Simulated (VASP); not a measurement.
Given:

```
Lu
1.0
    1.75263    -2.96778     0.00000
    1.75263     2.96778     0.00000
    0.00000     0.00000     5.64436
Lu
2
Cartesian
  1.75263   0.98926   1.41109
  1.81937  -0.98926   4.23327
```

All values below come from PBE GGA, VASP's PBE PAW potentials (set 64) (plane waves; VASP 6.6.1). Numerical set-up: 400 eV cut-off, 11×11×6 Γ-centred mesh, first-order Methfessel-Paxton smearing of 0.10 eV, potentials Lu_3.

Which forces act on the atoms, in eV/Å?

| atom | Fx | Fy | Fz |
|---|---|---|---|
| Lu1 | 0.099 | 0.019 | 0.000 |
| Lu2 | -0.099 | -0.019 | 0.000 |

Give the stress tensor in GPa (positive for a compressed cell).

```
 0.40  -0.20   0.00
-0.20   2.02   0.00
 0.00   0.00  -1.94
```
The pressure is its mean diagonal, 0.16 GPa.

The compound is Lu in the hcp structure. The cell was not relaxed at this level, atoms are displaced from their ideal sites.
